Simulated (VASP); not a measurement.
Level of theory: LDA (Ceperley-Alder, Perdew-Zunger), VASP's LDA PAW potentials (set 64) (plane waves; VASP 6.6.1).

VASP input:

**INCAR**
```
ALGO = Normal
EDIFF = 1E-6
ENCUT = 400
ISIF = 2
ISMEAR = 0
LASPH = .TRUE.
LCHARG = .FALSE.
LORBIT = 11
LREAL = .FALSE.
LWAVE = .TRUE.
NELM = 100
PREC = Accurate
SIGMA = 0.05
SYSTEM = Si
```

POSCAR:
```
Si
10.6460250
  0.4999999856   0.0000000000   0.0000000000
  0.0000000000   0.3560225371   0.0000000000
  0.0000000000   0.0000000000   0.3614934766
Si
4
Cartesian
  0.0005423958   0.0000000000   0.0000000000
  0.1244576006   0.0000000000   0.1807467383
  0.2505423886   0.1780112686   0.1807467383
  0.3744575933   0.1780112686   0.0000000000
```

File KPOINTS:
```
Automatic mesh
0
Gamma
4 6 6
0 0 0
```

File KPOINTS_OPT:
```
k-points along high-symmetry lines
15
Line-mode
Reciprocal
  0.000000   0.000000   0.000000 ! GAMMA
  0.500000   0.500000   0.000000 ! S

  0.000000   0.000000   0.000000 ! GAMMA
  0.000000   0.000000   0.500000 ! Z

  0.000000   0.000000   0.000000 ! GAMMA
  0.500000   0.000000   0.000000 ! X

  0.000000   0.000000   0.000000 ! GAMMA
  0.000000   0.500000   0.000000 ! Y

  0.000000   0.000000   0.000000 ! GAMMA
  0.500000   0.000000   0.500000 ! U

  0.000000   0.000000   0.000000 ! GAMMA
  0.000000   0.500000   0.500000 ! T

  0.500000   0.500000   0.000000 ! S
  0.500000   0.500000   0.500000 ! R

  0.000000   0.000000   0.500000 ! Z
  0.500000   0.500000   0.500000 ! R
```

POTCAR, in this order: Si (LDA.64 set). Program: vasp_std.

Output of the run:

**OSZICAR**
```
       N       E                     dE             d eps       ncg     rms          rms(c)
DAV:   1     0.233867592765E+02    0.23387E+02   -0.52352E+03  1152   0.862E+02
DAV:   2    -0.223547243836E+02   -0.45741E+02   -0.41727E+02  1600   0.130E+02
DAV:   3    -0.243448681888E+02   -0.19901E+01   -0.19666E+01  1504   0.265E+01
DAV:   4    -0.243763514346E+02   -0.31483E-01   -0.31418E-01  1392   0.423E+00
DAV:   5    -0.243771615870E+02   -0.81015E-03   -0.80952E-03  1452   0.568E-01    0.736E+00
DAV:   6    -0.239833430639E+02    0.39382E+00   -0.20437E-01  1316   0.249E+00    0.445E+00
DAV:   7    -0.238081048312E+02    0.17524E+00   -0.38699E-01  1248   0.344E+00    0.347E-01
DAV:   8    -0.238082209349E+02   -0.11610E-03   -0.24544E-02  1384   0.106E+00    0.930E-02
DAV:   9    -0.238081324911E+02    0.88444E-04   -0.84831E-04  1352   0.187E-01    0.797E-02
DAV:  10    -0.238081569025E+02   -0.24411E-04   -0.57767E-05  1408   0.540E-02    0.378E-02
DAV:  11    -0.238081557349E+02    0.11676E-05   -0.29986E-06  1236   0.125E-02    0.473E-03
DAV:  12    -0.238081557783E+02   -0.43370E-07   -0.18205E-07   844   0.318E-03
   1 F= -.23808156E+02 E0= -.23808156E+02  d E =-.147963E-06
       N       E                     dE             ncg
       N       E                     dE             ncg
       N       E                     dE             ncg
```

OUTCAR:
```
------------------------ aborting loop because EDIFF is reached ----------------------------------------
  FORCE on cell =-STRESS in cart. coord.  units (eV):
  Direction    XX          YY          ZZ          XY          YZ          ZX
  --------------------------------------------------------------------------------------
  Total        1.1010187      1.1574477      0.0122192      0.0000000      0.0000000      0.0000000
  in kB       22.7192975     23.8836973      0.2521410      0.0000000      0.0000000      0.0000000
  external PRESSURE =      15.6183786 kB  Pullay stress =       0.0000000 kB
  volume of cell :       77.64
      direct lattice vectors                 reciprocal lattice vectors
     5.323012346  0.000000000  0.000000000     0.187863551  0.000000000  0.000000000
     0.000000000  3.790224831  0.000000000     0.000000000  0.263836591  0.000000000
     0.000000000  0.000000000  3.848468589     0.000000000  0.000000000  0.259843617
 POSITION                                       TOTAL-FORCE (eV/Angst)
 -----------------------------------------------------------------------------------
      0.00577      0.00000      0.00000         0.002814      0.000000     -0.000000
      1.32498      0.00000      1.92423        -0.002814     -0.000000      0.000000
      2.66728      1.89511      1.92423         0.002814      0.000000     -0.000000
      3.98648      1.89511      0.00000        -0.002814      0.000000      0.000000
 -----------------------------------------------------------------------------------
    total drift:                               -0.000000     -0.000000     -0.000000
  FREE ENERGIE OF THE ION-ELECTRON SYSTEM (eV)
  ---------------------------------------------------
  free  energy   TOTEN  =       -23.8081557783 eV

  energy  without entropy=      -23.8081556303  energy(sigma->0) =      -23.80815570

 total charge

# of ion       s       p       d       tot
------------------------------------------
    1        0.758   0.969   0.000   1.727
    2        0.758   0.969   0.000   1.727
    3        0.758   0.969   0.000   1.727
    4        0.758   0.969   0.000   1.727
--------------------------------------------------
tot          3.033   3.876   0.000   6.908
```
(Selected blocks of OUTCAR.)

**OUTCAR**
```
 val. band max:        6.1585275646   @ k =   0.0000   0.0000   0.0000

 cond. band min:       6.4420288335   @ k =   0.0000   0.0000   0.0000


 Fermi energy:         6.2994255391

 k-point     1 :       0.0000    0.0000    0.0000
  band No.  band energies     occupation
      1      -6.0788      2.00000
      2      -1.7903      2.00000
      3      -1.7336      2.00000
      4       2.9824      2.00000
      5       3.1861      2.00000
      6       5.9883      2.00000
      7       6.1337      2.00000
      8       6.1585      1.99993
      9       6.4420      0.00005
     10       6.6738      0.00000
     11       8.5623      0.00000
     12       8.5727      0.00000

 k-point     2 :       0.2500    0.0000    0.0000
  band No.  band energies     occupation
      1      -5.7937      2.00000
      2      -3.5805      2.00000
      3       0.3739      2.00000
      4       3.2395      2.00000
      5       3.4404      2.00000
      6       4.8317      2.00000
      7       5.1289      2.00000
      8       5.3007      2.00000
      9       6.4577      0.00001
     10       7.4451      0.00000
     11       7.9828      0.00000
     12       9.7610      0.00000

 k-point     3 :       0.5000    0.0000    0.0000
  band No.  band energies     occupation
      1      -4.9489      2.00000
      2      -4.9489      2.00000
      3       2.6397      2.00000
      4       2.6397      2.00000
      5       3.9901      2.00000
      6       3.9901      2.00000
      7       4.1818      2.00000
      8       4.1818      2.00000
      9       7.0257      0.00000
     10       7.0257      0.00000
     11       9.1428      0.00000
     12       9.1428      0.00000

 k-point     4 :       0.0000    0.1667    0.0000
  band No.  band energies     occupation
      1      -5.8279      2.00000
      2      -1.8728      2.00000
      3      -1.5222      2.00000
      4       2.1207      2.00000
      5       3.1841      2.00000
      6       4.5446      2.00000
...
```

The compound is Si in the diamond structure. This periodic cell stands for a (110) film held at a nominal in-plane strain of -1 % and -1 %; its in-plane edges are in the ratio 1.404 rather than √2, so relative to the cubic crystal it is compressed more along x ([001]) than along y. The band edges printed above are those of the 4×6×6 mesh, in a folded zone, and the gap is not direct: along the KPOINTS_OPT lines the conduction band minimum lies at 6.396 eV, 0.29 of the way from Γ to X, giving an indirect gap of 0.238 eV.
